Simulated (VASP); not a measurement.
All values below come from PBE GGA with spin-orbit coupling, VASP's PBE PAW potentials (set 64) (plane waves; VASP).

VASP ran on this input.

POSCAR:
```
GaN
1
    0.0000000000     2.2780630000     2.2780630000
    2.2780630000     0.0000000000     2.2780630000
    2.2780630000     2.2780630000     0.0000000000
Ga N
1 1
Direct
  0.0000000000   0.0000000000   0.0000000000
  0.7500000000   0.7500000000   0.7500000000
```

**INCAR**
```
! general
SYSTEM       =GaN
PREC         =Accurate
ENCUT        =400   ! plane-wave cut-off (eV)
LREAL        =.False.
LASPH        =.True.   ! aspherical one-centre terms

! electronic loop
EDIFF        =1E-6   ! SCF stop (eV)
NELM         =100
ALGO         =Normal   ! blocked Davidson
LMAXMIX      =4   ! l cut-off of mixed one-centre charges

! smearing
ISMEAR       =0   ! Gaussian
SIGMA        =0.01

! functional
GGA          =PE   ! PBE
GGA_COMPAT   =.False.

! spin
MAGMOM       =6*0.0
LSORBIT      =.True.
LNONCOLLINEAR=.True.

! ions
ISIF         =2

! output
LWAVE        =.False.
LCHARG       =.False.
LORBIT       =11   ! lm-projected
```

### KPOINTS
```
K-points
0
gamma
  6 6 6
```

POTCAR, in this order: Ga_d N (PBE.64 set). Program: vasp_ncl.

At this cut-off the stress carries a Pulay error, which pulls relaxed volumes low.

Predict the energy per atom (σ→0), pressure, band gap (on the k-mesh).

```
Quantity                           Value
------------------------  --------------
energy per atom (σ→0)     -6.078 eV/atom
band gap (on the k-mesh)         1.49 eV
pressure                       -4.30 GPa
```

File OSZICAR:
```
...
DAV:  10    -0.121567066233E+02   -0.61802E-03   -0.32633E-03  1392   0.840E-01    0.173E-01
DAV:  11    -0.121566020435E+02    0.10458E-03   -0.51984E-04  1710   0.655E-01    0.706E-02
DAV:  12    -0.121566074706E+02   -0.54272E-05   -0.81809E-05  1388   0.114E-01    0.332E-02
DAV:  13    -0.121566113282E+02   -0.38576E-05   -0.10451E-05  1372   0.302E-02    0.463E-02
DAV:  14    -0.121566069933E+02    0.43349E-05   -0.15224E-05  1570   0.124E-01    0.358E-02
DAV:  15    -0.121566052663E+02    0.17270E-05   -0.78340E-06  1320   0.280E-02    0.561E-03
DAV:  16    -0.121566051917E+02    0.74549E-07   -0.56333E-07   766   0.119E-02
   1 F= -.12156605E+02 E0= -.12156605E+02  d E =-.484170E-73  mag=     0.0000    -0.0000     0.0000
```

The structure comes from a computed database's GaN entry; how it stands against other phases isn't given here. The cell was not relaxed at this level. The run is one of a series of settings (GGA_COMPAT = .FALSE., LNONCOLLINEAR = .TRUE., LSORBIT = .TRUE., MAGMOM = 0.0 0.0 0.0 0.0 0.0 0.0, program vasp_ncl against the base run), some of them coarse on purpose.
